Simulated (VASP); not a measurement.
# BaLu with r2SCAN: from relaxation to properties

What structure does BaLu take at this level, and what are its properties? The steps: rough relaxation of the start cell, relaxing cell and atoms (r2SCAN), second relaxation, density, ELF and potential (r2SCAN), bands along the symmetry lines (r2SCAN), total and projected DOS (r2SCAN), bands along the symmetry lines (r2SCAN + SOC) and elastic tensor by finite strains (r2SCAN). The cell is invented: it takes the structure of a Materials Project entry for SbPb (space group 225 there), with all of its atoms replaced by other elements, volume scaled by an estimate. It may not be a known or stable phase.

Main program and level: VASP 6.6.1; r2SCAN, 4f electrons in the core; plane waves and PAW (Lu_3, Ba_sv), in the first sound run; inputs show where later runs differ.

**1. Starting point**

Before any relaxation, the start is as follows. Symmetry: Fm-3m, No. 225, cubic system. The conventional cell has a = 6.026 Å, b = 6.026 Å, c = 6.026 Å, α = 90.00°, β = 90.00°, γ = 90.00°. Nearest to Lu lie 6 Ba at 3.01 Å. Nearest to Ba lie 6 Lu at 3.01 Å. It derives from SbPb. It takes the structure of a Materials Project entry for SbPb (space group 225 there), with all of its atoms replaced by other elements, volume scaled by an estimate. Farther neighbours are not listed.

**2. Rough relaxation of the start cell**

The start is only an estimate, so a cheap relaxation brings it near a minimum before any careful run. r2SCAN adds the kinetic-energy density, costs more than a GGA and is run with LASPH.

File INCAR:

```
SYSTEM = BaLu
PREC = Normal
ENCUT = 400
EDIFF = 1E-05
NELM = 60
ISMEAR = 0
SIGMA = 0.05
LREAL = .FALSE.
ALGO = Normal
METAGGA = R2SCAN
LASPH = .TRUE.
NBANDS = 15
LORBIT = 11
LWAVE = .FALSE.
LCHARG = .FALSE.
IBRION = 2
NSW = 40
ISIF = 3
EDIFFG = -0.04
```

File POSCAR:

```
BaLu
1.0
    0.0000000000      3.0131920000      3.0131920000
    3.0131920000      0.0000000000      3.0131920000
    3.0131920000      3.0131920000      0.0000000000
Lu Ba
1 1
Direct
    0.5000000000      0.5000000000      0.5000000000
    0.0000000000      0.0000000000      0.0000000000
```

File KPOINTS:

```
Automatic mesh
0
Gamma
5 5 5
0 0 0
```

PAW data sets: Lu_3 and Ba_sv (PBE family, release 64).

Launch:

```console
mpirun -np 1 vasp_std
```

Log:

```text
[banner, memory and clock lines left out]
running    1 mpi-ranks, on    1 nodes
 distrk:  each k-point on    1 cores,    1 groups
 distr:  one band on    1 cores,    1 groups

 POSCAR found type information on POSCAR LuBa
 POSCAR found :  2 types and       2 ions
|                                                                             |
|               ----> ADVICE to this user running VASP <----                  |
|                                                                             |
|     You enforced a specific xc type in the INCAR file but a different       |
|     [... a line on the potential file left out ...]
|     I HOPE YOU KNOW WHAT YOU ARE DOING!                                     |
|                                                                             |

 LDA part: xc-table for (None), standard interpolation
 POSCAR, INCAR and KPOINTS ok, starting setup
 FFT: planning ... GRIDC
 FFT: planning ... GRID_SOFT
 FFT: planning ... GRID
 WAVECAR not read
 entering main loop
       N       E                     dE             d eps       ncg     rms          rms(c)
DAV:   1     0.290452892010E+02    0.29045E+02   -0.78145E+03   450   0.114E+03
DAV:   2    -0.615689386211E+02   -0.90614E+02   -0.87275E+02   536   0.472E+02
DAV:   3    -0.650586046690E+02   -0.34897E+01   -0.33795E+01   496   0.676E+01
DAV:   4    -0.651309463879E+02   -0.72342E-01   -0.72301E-01   404   0.603E+00
DAV:   5    -0.651353347838E+02   -0.43884E-02   -0.43880E-02   464   0.131E+00    0.186E+01
DAV:   6    -0.611778557156E+02    0.39575E+01   -0.15812E+00   500   0.173E+01    0.820E+00
DAV:   7    -0.611709898533E+02    0.68659E-02   -0.16155E-01   506   0.708E+00    0.216E+00
DAV:   8    -0.611732134112E+02   -0.22236E-02   -0.19402E-02   526   0.186E+00    0.402E-01
DAV:   9    -0.611736713725E+02   -0.45796E-03   -0.18939E-03   471   0.478E-01    0.899E-02
DAV:  10    -0.611738151120E+02   -0.14374E-03   -0.23254E-04   484   0.166E-01    0.400E-02
DAV:  11    -0.611738182751E+02   -0.31631E-05   -0.22970E-05   350   0.857E-02
   1 F= -.61173818E+02 E0= -.61171305E+02  d E =-.611738E+02
 curvature:   0.00 expect dE= 0.000E+00 dE for cont linesearch  0.000E+00
 trial: gam= 0.00000 g(F)=  0.178E-60 g(S)=  0.283E+01 ort = 0.000E+00 (trialstep = 0.100E+01)
 search vector abs. value=  0.283E+01
 bond charge predicted
       N       E                     dE             d eps       ncg     rms          rms(c)
DAV:   1    -0.744752178158E+02   -0.13301E+02   -0.37366E+02   449   0.264E+02    0.201E+01
DAV:   2    -0.661697970023E+02    0.83054E+01   -0.62077E+01   569   0.133E+02    0.911E+00
DAV:   3    -0.625012320207E+02    0.36686E+01   -0.16661E+01   515   0.212E+01    0.373E+00
DAV:   4    -0.625011158146E+02    0.11621E-03   -0.33648E+00   548   0.125E+01    0.161E+00
DAV:   5    -0.625766549973E+02   -0.75539E-01   -0.14260E-01   410   0.245E+00    0.112E+00
DAV:   6    -0.626318098091E+02   -0.55155E-01   -0.86959E-02   536   0.360E+00    0.441E-01
DAV:   7    -0.626322864209E+02   -0.47661E-03   -0.11061E-02   509   0.101E+00    0.136E-01
DAV:   8    -0.626325438363E+02   -0.25742E-03   -0.24168E-03   513   0.373E-01    0.884E-02
DAV:   9    -0.626325185914E+02    0.25245E-04   -0.58742E-04   508   0.231E-01    0.216E-02
DAV:  10    -0.626325344146E+02   -0.15823E-04   -0.63711E-05   466   0.885E-02    0.420E-03
DAV:  11    -0.626325366214E+02   -0.22069E-05   -0.59031E-06   222   0.192E-02
   2 F= -.62632537E+02 E0= -.62630144E+02  d E =-.145872E+01
[...]
3 F= -.62666023E+02 E0= -.62662603E+02  d E =-.149220E+01
 curvature:  -0.36 expect dE=-0.371E-03 dE for cont linesearch -0.371E-03
 ZBRENT: extrapolating
 opt :   1.2621  next Energy=   -62.667157 (dE=-0.149E+01)
 bond charge predicted
       N       E                     dE             d eps       ncg     rms          rms(c)
DAV:   1    -0.626839611532E+02   -0.17939E-01   -0.59801E-01   356   0.116E+01    0.712E-01
DAV:   2    -0.626720470114E+02    0.11914E-01   -0.39499E-02   417   0.212E+00    0.372E-01
DAV:   3    -0.626670213346E+02    0.50257E-02   -0.18232E-02   478   0.148E+00    0.171E-01
DAV:   4    -0.626671773017E+02   -0.15597E-03   -0.10493E-03   446   0.192E-01    0.799E-02
DAV:   5    -0.626672343298E+02   -0.57028E-04   -0.26432E-04   534   0.118E-01    0.187E-02
DAV:   6    -0.626672367529E+02   -0.24231E-05   -0.16424E-05   405   0.427E-02
   4 F= -.62667237E+02 E0= -.62664258E+02  d E =-.149342E+01
 curvature:  -1.09 expect dE=-0.726E-04 dE for cont linesearch -0.726E-04
 trial: gam=-0.00483 g(F)=  0.114E-59 g(S)=  0.667E-04 ort = 0.137E-01 (trialstep = 0.105E+01)
 search vector abs. value=  0.167E-08
 reached required accuracy - stopping structural energy minimisation
```

Wall time 30 s (1 MPI rank of Intel Xeon 6975P-C (Granite Rapids), shared host); peak memory 0.14 GiB.

The logs omit lines about the potential files and the build; timing stands in the text.

Parts of OUTCAR (step 2):

```text
ion  position               nearest neighbor table
   1  0.500  0.500  0.500-   2 3.01   2 3.01   2 3.01   2 3.01   2 3.01   2 3.01
   2  0.000  0.000  0.000-   1 3.01   1 3.01   1 3.01   1 3.01   1 3.01   1 3.01

  LATTYP: Found a face centered cubic cell.
 ALAT       =     6.0263840000

 Subroutine GETGRP returns: Found 48 space group operations
 (whereof 48 operations were pure point group operations)

The static configuration has the point symmetry O_h .

 Found     10 irreducible k-points:

   k-points           NKPTS =     10   k-points in BZ     NKDIM =     10   number of bands    NBANDS=     15

   dimension x,y,z NGX =    24 NGY =   24 NGZ =   24
   dimension x,y,z NGXF=    48 NGYF=   48 NGZF=   48

   ENCUT  =  400.0 eV  29.40 Ry    5.42 a.u.   6.95  6.95  6.95*2*pi/ulx,y,z

   NELECT =      19.0000    total number of electrons

 k-points in reciprocal lattice and weights: Automatic mesh
   0.00000000  0.00000000  0.00000000       0.008
   0.20000000  0.00000000  0.00000000       0.064
   0.40000000  0.00000000  0.00000000       0.064
   0.20000000  0.20000000  0.00000000       0.048
   0.40000000  0.20000000  0.00000000       0.192
  -0.40000000  0.20000000  0.00000000       0.192
  -0.20000000  0.20000000  0.00000000       0.096
   0.40000000  0.40000000  0.00000000       0.048
  -0.40000000  0.40000000  0.00000000       0.096
  -0.40000000  0.40000000  0.20000000       0.192

 average (electrostatic) potential at core
       1 -40.2347       2 -43.5791

 E-fermi :   1.9834

 k-point     1 :       0.0000    0.0000    0.0000
  band No.  band energies     occupation
    ...
      9       1.6743      2.00000
     10       1.6744      2.00000
     11       1.6744      2.00000
     12       1.9142      1.94996
     13       1.9142      1.94995
     14       7.3492      0.00000
     15       7.3492      0.00000

 k-point     2 :       0.2000    0.0000    0.0000
  band No.  band energies     occupation
    ...
      5     -12.1186      2.00000
      6     -12.0600      2.00000
      7     -12.0600      2.00000
      8      -1.6902      2.00000
      9       1.5198      2.00000
     10       2.0151      0.37024
     11       2.0152      0.36965
     12       2.2165      0.00000
     13       2.2165      0.00000
     14       5.4302      0.00000
    ...

 k-point     3 :       0.4000    0.0000    0.0000
  band No.  band energies     occupation
    ...
      5     -12.2348      2.00000
      6     -12.0863      2.00000
      7     -12.0863      2.00000
      8      -0.2956      2.00000
      9       1.0867      2.00000
     10       2.8374      0.00000
     11       2.8374      0.00000
     12       2.9926      0.00000
     13       2.9927      0.00000
     14       3.5711      0.00000
    ...

  Total        0.0303547      0.0303547      0.0303547     -0.0000000     -0.0000000     -0.0000000
  in kB        0.5267307      0.5267307      0.5267307     -0.0000000     -0.0000000     -0.0000000
  external PRESSURE =       0.5267307 kB  Pullay stress =       0.0000000 kB

  energy-cutoff  :      400.00
  volume of cell :       92.33
      direct lattice vectors                 reciprocal lattice vectors
    -0.000000000  3.587339530  3.587339530    -0.139379057  0.139379057  0.139379057
     3.587339530 -0.000000000  3.587339530     0.139379057 -0.139379057  0.139379057
     3.587339530  3.587339530  0.000000000     0.139379057  0.139379057 -0.139379057

 POSITION                                       TOTAL-FORCE (eV/Angst)
 -----------------------------------------------------------------------------------
      3.58734      3.58734      3.58734         0.000000      0.000000      0.000000
      7.17468      7.17468      7.17468        -0.000000     -0.000000     -0.000000
 -----------------------------------------------------------------------------------
    total drift:                                0.000000     -0.000000     -0.000000

  FREE ENERGIE OF THE ION-ELECTRON SYSTEM (eV)
  ---------------------------------------------------
  free  energy   TOTEN  =       -62.6672367529 eV

  energy  without entropy=      -62.6612784903  energy(sigma->0) =      -62.66425762

 reached required accuracy - stopping structural energy minimisation

 total charge
# of ion       s       p       d       tot
------------------------------------------
    1        0.617   6.203   0.638   7.458
    2        2.038   5.561   0.428   8.027
--------------------------------------------------
tot          2.656  11.764   1.066  15.485

[... 3 further parts left out ...]
```

CONTCAR:

```
BaLu
   1.00000000000000
    -0.0000000000000000    3.5873395299527173    3.5873395299527173
     3.5873395299527173   -0.0000000000000000    3.5873395299527173
     3.5873395299527173    3.5873395299527173    0.0000000000000000
  Lu              Ba
     1     1
Direct
     0.5000000000000000    0.5000000000000000    0.5000000000000000
     1.0000000000000000    1.0000000000000000    1.0000000000000000
```

The data set Lu_3 holds the 4f electrons frozen in the core, so no f bands or f moments appear. This run has no spin polarisation. Its electron count is odd, so without a moment it is a metal by construction. The k-mesh is coarse for a metal. Harder data sets than Ba_sv exist (the GW ones), and pressures, volumes and forces can shift noticeably with them. This relaxation is a rough one on cheap settings, only to bring the start near its minimum. The PAW data sets were made with PBE, which is usual practice but a small mismatch for other functionals. After so large a change of volume the plane waves of the start cell no longer fit, so the final stress carries a basis-set error. The run keeps the 48 symmetry operations of its start, so it cannot find a distortion of lower symmetry.

Relaxation path:

```
step  energy less that of the first step (eV)  largest force (eV/Å)  pressure (GPa)  volume (Å³)
   1                                   0.0000                0.0000           18.33        54.72
   2                                  -1.4587                0.0000            1.45        83.43
   3                                  -1.4922                0.0000            0.21        90.87
   4                                  -1.4934                0.0000            0.05        92.33
```

```
     cell as run  before  after   change
           a (Å)   4.261  5.073  +19.1 %
           b (Å)   4.261  5.073  +19.1 %
           c (Å)   4.261  5.073  +19.1 %
volume (Å³/atom)   27.36  46.17  +68.7 %
```

Final coordinates:

```xyz
2
Lattice="0.0000 3.5873 3.5873 3.5873 0.0000 3.5873 3.5873 3.5873 0.0000" Properties=species:S:1:pos:R:3 pbc="T T T"
Lu    3.5873    3.5873    3.5873
Ba    0.0000    0.0000    0.0000
```

Numbers from this step:

```
electrons                              : 19
bands                                  : 15
irreducible k-points                   : 10
symmetry operations                    : 48
free energy (TOTEN)                    : -62.6672 eV
energy at zero smearing                : -62.6643 eV
Fermi energy                           : 1.983 eV
pressure                               : 0.05267 GPa
metallic, judged on the points sampled : yes
SCF cycles over all ionic steps        : 35
```

It ends with forces that vanish by symmetry and a pressure of 0.05 GPa.

(Continued in part 2 of 4.)

[Lines on the potential files, build, host, timing and source positions are cut from VASP's logs without a mark.]

[Logs are printed without paths, hosts, clocks, repeated set-up lines and the standing remarks that a program may print on its own settings, such as how far it seeks lower states.]

[Hosts, paths, dates, database ids (printed as entryN), source tags and the programs' standing remarks are cut or masked in the printed files.]

[A measured line is paired with the nearest computed mode of its activity, which favours agreement.]

[In band tables of VASP the shares of atoms and orbitals are scaled to a sum of 1 inside the atoms' spheres.]
